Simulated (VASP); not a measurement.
OSZICAR of a VASP run on Sb:

### OSZICAR
```
       N       E                     dE             d eps       ncg     rms           ort
SDA:   1    -0.145286509811E+01   -0.14529E+01    0.00000E+00     8   0.930E-02   0.000E+00
CGA:   2    -0.145485844513E+01   -0.19933E-02   -0.19680E-02     8   0.303E-02   0.184E-02
CGA:   3    -0.145567502693E+01   -0.81658E-03   -0.80495E-03     8   0.110E-02   0.197E-03
CGA:   4    -0.145583506824E+01   -0.16004E-03   -0.18171E-03     8   0.102E-02  -0.179E-03
SDA:   5    -0.145588058236E+01   -0.45514E-04   -0.62750E-01     8   0.751E-03   0.393E-03
CGA:   6    -0.145589989636E+01   -0.19314E-04   -0.81665E-01     8   0.338E-03   0.180E-03
SDA:   7    -0.145591396543E+01   -0.14069E-04   -0.25191E+00     8   0.288E-03   0.372E-03
SDA:   8    -0.145593516501E+01   -0.21200E-04   -0.65498E-01     8   0.178E-03   0.114E-03
SDA:   9    -0.145593823776E+01   -0.30728E-05   -0.25054E+00     8   0.139E-03   0.138E-03
 trl  10    -0.145428758583E+01    0.16507E-02   -0.32339E-06     8   0.139E-03  -0.399E-03
SDA:  11    -0.145593589760E+01    0.23402E-05   -0.32339E-06     8   0.176E-03   0.137E-03
SDA:  12    -0.145601810205E+01   -0.82204E-04   -0.80929E-04     8   0.108E-02  -0.120E-03
 trl  13    -0.145601329547E+01    0.48066E-05   -0.14237E-04     8   0.108E-02   0.804E-03
SDA:  14     0.793552494576E+00    0.22496E+01   -0.14237E-04     8   0.411E+01  -0.292E+01
CGA:  15    -0.145505967928E+01   -0.22486E+01   -0.24806E+01     8   0.332E-02  -0.839E-02
SDA:  16    -0.145526885225E+01   -0.20917E-03   -0.70115E-01     8   0.238E-02   0.264E-02
SDA:  17    -0.145533475953E+01   -0.65907E-04   -0.23465E+00     8   0.214E-02   0.224E-02
SDA:  18    -0.145535842174E+01   -0.23662E-04   -0.24907E+00     8   0.217E-02   0.230E-02
 trl  19    -0.145499393270E+01    0.36449E-03    0.36426E-03     8   0.217E-02   0.408E-03
SDA:  20    -0.141645516809E+01    0.38903E-01    0.36426E-03     8   0.349E-01  -0.438E-01
CGA:  21    -0.145571781498E+01   -0.39263E-01   -0.41744E-01     8   0.107E-02   0.893E-03
SDA:  22    -0.145575189574E+01   -0.34081E-04   -0.61273E-01     8   0.757E-03   0.860E-03
SDA:  23    -0.145578196067E+01   -0.30065E-04   -0.63279E-01     8   0.702E-03   0.730E-03
SDA:  24    -0.145578631571E+01   -0.43550E-05   -0.23856E+00     8   0.738E-03   0.786E-03
SDA:  25    -0.145578821881E+01   -0.19031E-05   -0.23927E+00     8   0.709E-03   0.322E-03
 trl  26    -0.145462947182E+01    0.11587E-02    0.11223E-02     8   0.709E-03   0.624E-03
SDA:  27    -0.142846253218E+01    0.27326E-01    0.11223E-02     8   0.204E-01  -0.192E-02
CGA:  28    -0.145587868003E+01   -0.27416E-01   -0.29206E-01     8   0.432E-03   0.386E-03
SDA:  29    -0.145588947094E+01   -0.10791E-04   -0.58426E-01     8   0.410E-03   0.409E-03
SDA:  30    -0.145589987216E+01   -0.10401E-04   -0.59561E-01     8   0.392E-03   0.369E-03
SDA:  31    -0.145590117008E+01   -0.12979E-05   -0.23535E+00     8   0.384E-03   0.388E-03
 trl  32    -0.140976781810E+01    0.46133E-01   -0.17677E-04     8   0.384E-03  -0.518E-01
SDA:  33    -0.145588796584E+01    0.13204E-04   -0.17677E-04     8   0.384E-03   0.335E-03
SDA:  34    -0.145594439164E+01   -0.56426E-04   -0.15232E+00     8   0.321E-03   0.239E-03
SDA:  35    -0.145595126382E+01   -0.68722E-05   -0.54267E-01     8   0.250E-03   0.259E-03
SDA:  36    -0.145595544331E+01   -0.41795E-05   -0.55132E-01     8   0.231E-03   0.176E-03
SDA:  37    -0.145595831964E+01   -0.28763E-05   -0.55821E-01     8   0.215E-03   0.171E-03
SDA:  38    -0.145595959597E+01   -0.12763E-05   -0.21189E+00     8   0.203E-03   0.209E-03
 trl  39    -0.144444886764E+01    0.11511E-01   -0.10169E-04     8   0.203E-03  -0.992E-02
SDA:  40    -0.145595974023E+01   -0.14425E-06   -0.10169E-04     8   0.209E-03   0.211E-03
   1 F= -.14559597E+01 E0= -.14559597E+01  d E =-.107394E-09  mag=     3.0000
```

**Question.** Which electronic solver shows in the log?

**Answer.** It is steepest descent (the opening step of the all-band solvers) and then all-band conjugate gradients (ALGO = All or Conjugate). The INCAR had ALGO = All.

**Question.** How was spin treated?

**Answer.** Collinear spin (ISPIN = 2): the summary line carries one mag value, 3.00 μB in the cell.

**Question.** Can the final energy be trusted as converged?

**Answer.** Only in the sense that the run met its stopping criterion; the energy needs a check before use. It stopped with EDIFF = 1E-6, NELM = 200 (AM05 GGA, plane waves, VASP's PBE PAW potentials (set 64)). The atom may not be in its lowest state.

The cell is a free atom in a box. The total moment is imposed (NUPDOWN) at 3 μB, which is right for the ground state of Sb with its three unpaired 5p electrons. The warning sign is in the OUTCAR's levels: in the spin-up channel an empty level lies at -15.2 eV, far below the highest filled one at -5.2 eV. Compare with a run from another start or solver.
